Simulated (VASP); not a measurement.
These are PBE GGA, VASP's PBE PAW potentials (set 64) (plane waves; VASP) values and carry that method's errors.

VASP input:

### POSCAR
```
ZnS(110) slab
1.0
  6.6659738389   0.0000000000   0.0000000000
  0.0000000000   6.3042747432   0.0000000000
  0.0000000000   0.0000000000  24.7338154881
Zn S
10 10
Direct
  0.1666670000   0.0000000000   0.3443990000
  0.8333330000   0.5000000000   0.3443990000
  0.6666670000   0.0000000000   0.4222000000
  0.3333330000   0.5000000000   0.4222000000
  0.1666670000   0.0000000000   0.5000000000
  0.8333330000   0.5000000000   0.5000000000
  0.6666670000   0.0000000000   0.5778000000
  0.3333330000   0.5000000000   0.5778000000
  0.1666670000   0.0000000000   0.6556010000
  0.8333330000   0.5000000000   0.6556010000
  0.1666670000   0.3750000000   0.3443990000
  0.8333330000   0.8750000000   0.3443990000
  0.6666670000   0.3750000000   0.4222000000
  0.3333330000   0.8750000000   0.4222000000
  0.1666670000   0.3750000000   0.5000000000
  0.8333330000   0.8750000000   0.5000000000
  0.6666670000   0.3750000000   0.5778000000
  0.3333330000   0.8750000000   0.5778000000
  0.1666670000   0.3750000000   0.6556010000
  0.8333330000   0.8750000000   0.6556010000
```

**KPOINTS**
```
Automatic mesh
0
Gamma
3 3 1
0 0 0
```

### INCAR
```
# general
SYSTEM =ZnS(110) slab
PREC   =Normal
ENCUT  =400   # plane-wave cut-off (eV)
LREAL  =Auto
LASPH  =T   # aspherical one-centre terms

# electronic loop
EDIFF  =1E-5   # SCF stop (eV)
NELM   =100
NELMIN =4
ALGO   =Normal   # blocked Davidson
LMAXMIX=4   # l cut-off of mixed one-centre charges

# smearing
ISMEAR =0   # Gaussian
SIGMA  =0.05   # width (eV)

# functional
GGA    =PE   # PBE

# ions
IBRION =2   # conjugate gradients
NSW    =50   # most ionic steps
ISIF   =2   # forces and stress, cell fixed
EDIFFG =-0.03   # ionic stop

# output
LWAVE  =T
LCHARG =F

# other
LDIPOL =T
IDIPOL =3
DIPOL  =0.5 0.5 0.5
```

POTCAR, in this order: Zn S (PBE.64 set). Program: vasp_std.

Q: What will the output report for the number of irreducible k-points (NKPTS), largest plane-wave count, number of space-group operations, FFT grid (NGX, NGY, NGZ)?

A: 
```
Quantity                                        Value
--------------------------------------  -------------
number of irreducible k-points (NKPTS)              4
largest plane-wave count                        18932
number of space-group operations                    4
FFT grid (NGX, NGY, NGZ)                36 × 32 × 126
```

The cell is a thin slab with vacuum, built from ZnS (wurtzite, the high-temperature form): (110) face.
